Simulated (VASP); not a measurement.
Given:

```
CELL_PARAMETERS angstrom
      0.00000     3.03969     3.03969
      3.03969     0.00000     3.03969
      3.03969     3.03969     0.00000
ATOMIC_POSITIONS crystal
  Cd 0.00000 0.00000 0.00000
  Se 0.25000 0.25000 0.25000
```

Calculation: PBEsol GGA, VASP's PBE PAW potentials (set 64) (plane waves; VASP). Numerical set-up: 480 eV cut-off, 10×10×10 Γ-centred mesh, Gaussian smearing of 0.050 eV, potentials Cd Se.

Each row applies one change to this cell, which was relaxed at other settings and keeps the small stress of the first row; at a fixed cut-off the stress holds a Pulay part, so it need not integrate to ΔE exactly. Stress is in GPa, positive when the cell is compressed; gaps are those on the k-mesh, and 0.00 means metallic.

```json
[
 {"change": "none", "ΔE (meV/atom)": "0.0", "σxx": "0.37", "σyy": "0.37", "σzz": "0.37", "largest shear component, with its sign (GPa)": "0.00", "gap (eV)": "0.49"},
 {"change": "atom 2 (Se) moved by 0.020 Å along z", "ΔE (meV/atom)": "0.5", "σxx": "0.39", "σyy": "0.39", "σzz": "0.38", "largest shear component, with its sign (GPa)": "-0.37", "gap (eV)": "0.48"},
 {"change": "atom 2 (Se) moved by -0.020 Å along z", "ΔE (meV/atom)": "0.5", "σxx": "0.39", "σyy": "0.39", "σzz": "0.38", "largest shear component, with its sign (GPa)": "0.37", "gap (eV)": "0.48"},
 {"change": "atom 2 (Se) moved by 0.040 Å along z", "ΔE (meV/atom)": "2.0", "σxx": "0.42", "σyy": "0.42", "σzz": "0.38", "largest shear component, with its sign (GPa)": "-0.74", "gap (eV)": "0.47"},
 {"change": "atom 2 (Se) moved by -0.040 Å along z", "ΔE (meV/atom)": "2.0", "σxx": "0.42", "σyy": "0.42", "σzz": "0.38", "largest shear component, with its sign (GPa)": "0.74", "gap (eV)": "0.47"},
 {"change": "atom 2 (Se) moved by 0.070 Å along z", "ΔE (meV/atom)": "6.0", "σxx": "0.52", "σyy": "0.52", "σzz": "0.39", "largest shear component, with its sign (GPa)": "-1.29", "gap (eV)": "0.46"},
 {"change": "atom 2 (Se) moved by -0.070 Å along z", "ΔE (meV/atom)": "6.0", "σxx": "0.52", "σyy": "0.52", "σzz": "0.39", "largest shear component, with its sign (GPa)": "1.29", "gap (eV)": "0.46"},
 {"change": "atom 2 (Se) moved by 0.100 Å along z", "ΔE (meV/atom)": "12.3", "σxx": "0.66", "σyy": "0.66", "σzz": "0.42", "largest shear component, with its sign (GPa)": "-1.85", "gap (eV)": "0.46"},
 {"change": "atom 2 (Se) moved by -0.100 Å along z", "ΔE (meV/atom)": "12.3", "σxx": "0.66", "σyy": "0.66", "σzz": "0.42", "largest shear component, with its sign (GPa)": "1.85", "gap (eV)": "0.46"},
 {"change": "atom 2 (Se) moved by 0.140 Å along z", "ΔE (meV/atom)": "24.0", "σxx": "0.94", "σyy": "0.94", "σzz": "0.46", "largest shear component, with its sign (GPa)": "-2.60", "gap (eV)": "0.46"},
 {"change": "atom 2 (Se) moved by -0.140 Å along z", "ΔE (meV/atom)": "24.0", "σxx": "0.94", "σyy": "0.94", "σzz": "0.46", "largest shear component, with its sign (GPa)": "2.60", "gap (eV)": "0.46"},
 {"change": "atom 2 (Se) moved by 0.180 Å along z", "ΔE (meV/atom)": "39.5", "σxx": "1.31", "σyy": "1.31", "σzz": "0.51", "largest shear component, with its sign (GPa)": "-3.36", "gap (eV)": "0.47"},
 {"change": "atom 2 (Se) moved by -0.180 Å along z", "ΔE (meV/atom)": "39.5", "σxx": "1.31", "σyy": "1.31", "σzz": "0.51", "largest shear component, with its sign (GPa)": "3.36", "gap (eV)": "0.47"}
]
```

Failed runs are left out, and for metals the shear rows, which the mesh's noise covers.

The compound is CdSe in the zinc blende structure, whereas wurtzite is the usual form.
